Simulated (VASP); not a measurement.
Consider the following.

```
Ni3Si
1.0
    3.43350     0.00000     0.00000
    0.00000     3.50357     0.00000
    0.00000     0.00000     3.43350
Si Ni
1 3
Direct
  0.00000   0.00000   0.00000
  0.00000   0.50000   0.50000
  0.50000   0.00000   0.50000
  0.50000   0.50000   0.00000
```

Level of theory: PBE GGA, VASP's PBE PAW potentials (set 64) (plane waves; VASP). Settings: 480 eV cut-off, 8×8×8 Γ-centred mesh, first-order Methfessel-Paxton smearing of 0.10 eV, potentials Si Ni.

Q: Give the stress tensor in GPa (positive for a compressed cell).

A: 
```
11.25   0.00   0.00
 0.00   7.60   0.00
 0.00   0.00  11.25
```
The pressure is its mean diagonal, 10.03 GPa.

The compound is Ni3Si in the L1_2 structure. This cell was strained or had an atom moved on purpose. The run is not spin-polarised, so no magnetic state was tried.
